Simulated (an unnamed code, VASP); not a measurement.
# Cross-check of HfSi2N4 between VASP and the unnamed code

Wanted: the spread between two codes on one cell, functional and k mesh. The cell is taken from a series of runs on this material, whose earlier steps may have relaxed, scaled, displaced or heated it; both programs get it as it stands.

Program: the unnamed code. Level of theory: plane waves, with VASP 6.6.1 beside it; HSE06. Results are calculated unless marked as measured.

## 1. The structure

The cell holds 7 atoms: 1 Hf, 4 N and 2 Si. Cell: a = 3.045 Å, b = 3.045 Å, c = 37.000 Å, α = 90.0°, β = 90.0°, γ = 120.0°. Vacuum lies along c.

Structure file:

```
Hf N Si
1.0
     3.04540    0.00000    0.00000
    -1.52270    2.63739    0.00000
     0.00000    0.00000   37.00000
Hf N Si
1 4 2
Direct
  0.00000 0.00000 0.50000
  0.33333 0.66667 0.53312
  0.66667 0.33333 0.46688
  0.66667 0.33333 0.59335
  0.33333 0.66667 0.40665
  0.33333 0.66667 0.58045
  0.66667 0.33333 0.41955
```

## 2. VASP: single point, HSE06

With cell and atoms fixed, the geometry can't cause a difference; cores, projectors, grids and the points listed under the comparison can.

Lines of VASP's logs that name or quote its potential files are left out.

The run reads the wave functions of an earlier VASP run, which isn't shown here.

File INCAR:

```
SYSTEM = HfSi2N4
PREC = Accurate
ENCUT = 520
EDIFF = 1E-06
NELM = 100
ISMEAR = 0
SIGMA = 0.01
LREAL = .FALSE.
ALGO = Normal
LHFCALC = .TRUE.
AEXX = 0.25
GGA = PE
HFSCREEN = 0.208
LASPH = .TRUE.
NBANDS = 26
PRECFOCK = Fast
LORBIT = 11
LWAVE = .FALSE.
LCHARG = .FALSE.
ISIF = 2
LDIPOL = .TRUE.
IDIPOL = 3
DIPOL = 0.5 0.5 0.5
LVHAR = .TRUE.
```

File POSCAR:

```
HfSi2N4
1.0
    3.0453984534      0.0000000000      0.0000000000
   -1.5226992267      2.6373924253      0.0000000000
    0.0000000000      0.0000000000     37.0000000000
Hf N Si
1 4 2
Direct
    0.0000000000      0.0000000000      0.5000000000
    0.3333333333      0.6666666667      0.5331165169
    0.6666666667      0.3333333333      0.4668834831
    0.6666666667      0.3333333333      0.5933548692
    0.3333333333      0.6666666667      0.4066451308
    0.3333333333      0.6666666667      0.5804491787
    0.6666666667      0.3333333333      0.4195508213
```

File KPOINTS:

```
Automatic mesh
0
Gamma
6 6 1
0 0 0
```

Potentials, in the order of the species: Hf_pv, N and Si (PBE family, release 64).

The run is started by

```bash
$ export OMP_NUM_THREADS=3
$ mpirun -np 1 vasp_std
```

Numbers of over 12 decimals in the logs are rounded to 6 here.

Log:

```text
[banner, memory and clock lines left out]
running    1 mpi-ranks, on    1 nodes
 distrk:  each k-point on    1 cores,    1 groups
 distr:  one band on    1 cores,    1 groups
 Offloading initialized ...    1 GPUs detected
 POSCAR found type information on POSCAR HfN Si
 POSCAR found :  3 types and       7 ions
 LDA part: xc-table for (Slater+PW92), standard interpolation
 found WAVECAR, reading the header
 POSCAR, INCAR and KPOINTS ok, starting setup
 FFT: planning ... GRIDC
 FFT: planning ... GRID_SOFT
 FFT: planning ... GRID
 reading WAVECAR
 the WAVECAR file was read successfully
 initial charge from wavefunction
 entering main loop
       N       E                     dE             d eps       ncg     rms          rms(c)
DAV:   1    -0.733251988920E+02   -0.73325E+02   -0.14928E+00   422   0.786E+00    0.438E+00
DAV:   2    -0.733313393505E+02   -0.61405E-02   -0.56973E-02   494   0.163E+00    0.320E+00
DAV:   3    -0.733262716214E+02    0.50677E-02   -0.12556E-02   446   0.643E-01    0.230E+00
DAV:   4    -0.733254324251E+02    0.83920E-03   -0.24612E-03   486   0.295E-01    0.155E+00
DAV:   5    -0.733250710845E+02    0.36134E-03   -0.40531E-04   466   0.130E-01    0.924E-01
DAV:   6    -0.733249661001E+02    0.10498E-03   -0.10894E-04   480   0.692E-02    0.536E-01
DAV:   7    -0.733249362077E+02    0.29892E-04   -0.25668E-05   462   0.343E-02    0.317E-01
DAV:   8    -0.733249291806E+02    0.70270E-05   -0.77269E-06   460   0.173E-02    0.192E-01
DAV:   9    -0.733249293773E+02   -0.19667E-06   -0.26607E-06   422   0.104E-02
   1 F= -.73324929E+02 E0= -.73324929E+02  d E =-.393106E-19
```

OUTCAR, selected parts (step 2):

```text
ion  position               nearest neighbor table
   1  0.000  0.000  0.500-   2 2.14   3 2.14   3 2.14   2 2.14   3 2.14   2 2.14   6 3.46   7 3.46
                             7 3.46   6 3.46   6 3.46   7 3.46
   2  0.333  0.667  0.533-   6 1.75   1 2.14   1 2.14   1 2.14
   3  0.667  0.333  0.467-   7 1.75   1 2.14   1 2.14   1 2.14
   4  0.667  0.333  0.593-   6 1.82   6 1.82   6 1.82
   5  0.333  0.667  0.407-   7 1.82   7 1.82   7 1.82
   6  0.333  0.667  0.580-   2 1.75   4 1.82   4 1.82   4 1.82   1 3.46   1 3.46   1 3.46
   7  0.667  0.333  0.420-   3 1.75   5 1.82   5 1.82   5 1.82   1 3.46   1 3.46   1 3.46

  LATTYP: Found a hexagonal cell.
 ALAT       =     3.0453984534
 C/A-ratio  =    12.1494775039

 Subroutine GETGRP returns: Found 12 space group operations
 (whereof 12 operations were pure point group operations)

The static configuration has the point symmetry D_3d.

 Found      7 irreducible k-points:

   k-points           NKPTS =      7   k-points in BZ     NKDIM =     36   number of bands    NBANDS=     26

   dimension x,y,z NGX =    24 NGY =   24 NGZ =  280
   dimension x,y,z NGXF=    48 NGYF=   48 NGZF=  560

   ENCUT  =  520.0 eV  38.22 Ry    6.18 a.u.   5.66  5.66 68.80*2*pi/ulx,y,z

   NELECT =      38.0000    total number of electrons

 k-points in reciprocal lattice and weights: Automatic mesh
   0.00000000  0.00000000  0.00000000       0.028
   0.16666667  0.00000000  0.00000000       0.167
   0.33333333  0.00000000  0.00000000       0.167
   0.50000000  0.00000000  0.00000000       0.083
   0.16666667  0.16666667  0.00000000       0.167
   0.33333333  0.16666667  0.00000000       0.333
   0.33333333  0.33333333  0.00000000       0.056

  exchange ACFDT corr.  =         0.00000000  see jH, gK, PRB 81, 115126

 dipolmoment           0.000000      0.000000      0.000000 electrons x Angstroem

 average (electrostatic) potential at core
       1 -39.7010       2 -65.0719       3 -65.0719       4 -65.8520       5 -65.8520
       6 -88.9883       7 -88.9883

 E-fermi :  -3.8593

 k-point     1 :       0.0000    0.0000    0.0000
  band No.  band energies     occupation
    ...
     15      -6.5788      2.00000
     16      -6.4240      2.00000
     17      -5.2946      2.00000
     18      -3.9198      2.00000
     19      -3.9198      2.00000
     20       0.3297      0.00000
     21       1.3181      0.00000
     22       1.3287      0.00000
     23       1.3287      0.00000
     24       1.7167      0.00000
    ...

 k-point     2 :       0.1667    0.0000    0.0000
  band No.  band energies     occupation
    ...
     15      -6.4867      2.00000
     16      -6.3592      2.00000
     17      -5.2096      2.00000
     18      -5.0975      2.00000
     19      -4.3696      2.00000
     20       0.1474      0.00000
     21       1.4988      0.00000
     22       2.1387      0.00000
     23       2.2054      0.00000
     24       2.5049      0.00000
    ...

 k-point     3 :       0.3333    0.0000    0.0000
  band No.  band energies     occupation
    ...
     15      -6.5014      2.00000
     16      -6.4166      2.00000
     17      -5.5242      2.00000
     18      -4.9476      2.00000
     19      -4.6486      2.00000
     20      -1.1964      0.00000
     21       1.4256      0.00000
     22       2.0642      0.00000
     23       3.0973      0.00000
     24       3.8192      0.00000
    ...

  Total       -3.3365951     -3.3365951     -3.6078586     -0.0000000     -0.0000000     -0.0000000
  in kB      -17.9884396    -17.9884396    -19.4508904     -0.0000000     -0.0000000     -0.0000000
  external PRESSURE =     -18.4759232 kB  Pullay stress =       0.0000000 kB

  energy-cutoff  :      520.00
  volume of cell :      297.18
      direct lattice vectors                 reciprocal lattice vectors
     3.045398453  0.000000000  0.000000000     0.328364257  0.189581192 -0.000000000
    -1.522699227  2.637392425  0.000000000     0.000000000  0.379162384  0.000000000
     0.000000000  0.000000000 37.000000000     0.000000000 -0.000000000  0.027027027

 POSITION                                       TOTAL-FORCE (eV/Angst)
 -----------------------------------------------------------------------------------
      0.00000      0.00000     18.50000         0.000000      0.000000     -0.000000
     -0.00000      1.75826     19.72531        -0.000000     -0.000000     -0.328753
      1.52270      0.87913     17.27469        -0.000000      0.000000      0.328753
      1.52270      0.87913     21.95413         0.000000      0.000000     -0.322831
     -0.00000      1.75826     15.04587        -0.000000      0.000000      0.322831
     -0.00000      1.75826     21.47662         0.000000     -0.000000     -0.076952
      1.52270      0.87913     15.52338         0.000000      0.000000      0.076952
 -----------------------------------------------------------------------------------
    total drift:                                0.000000     -0.000000     -0.000000

  FREE ENERGIE OF THE ION-ELECTRON SYSTEM (eV)
  ---------------------------------------------------
  free  energy   TOTEN  =       -73.3249293773 eV

  energy  without entropy=      -73.3249293773  energy(sigma->0) =      -73.32492938

 vacuum level on the upper side and lower side of the slab         3.204         3.204

 total charge
# of ion       s       p       d       tot
------------------------------------------
    1        0.376   6.871   1.638   8.885
    2        1.245   2.636   0.000   3.881
    3        1.245   2.636   0.000   3.881
    4        1.212   2.602   0.000   3.815
    5        1.212   2.602   0.000   3.815
    6        0.665   0.887   0.000   1.552
    7        0.665   0.887   0.000   1.552
--------------------------------------------------
tot          6.621  19.122   1.638  27.381

[... 3 further parts left out ...]
```

Harder data sets than Hf_pv exist (the GW ones), and pressures, volumes and forces can shift noticeably with them.

[end of part 1 of 2]

[Lines on the potential files, build, host, timing and source positions are cut from VASP's logs without a mark.]

[Logs are printed without paths, hosts, clocks, repeated set-up lines and the standing remarks that a program may print on its own settings, such as how far it seeks lower states.]

[Hosts, paths, dates, database ids (printed as entryN), source tags and the programs' standing remarks are cut or masked in the printed files.]

[VASP runs that did not converge can be left out without a line of their own.]
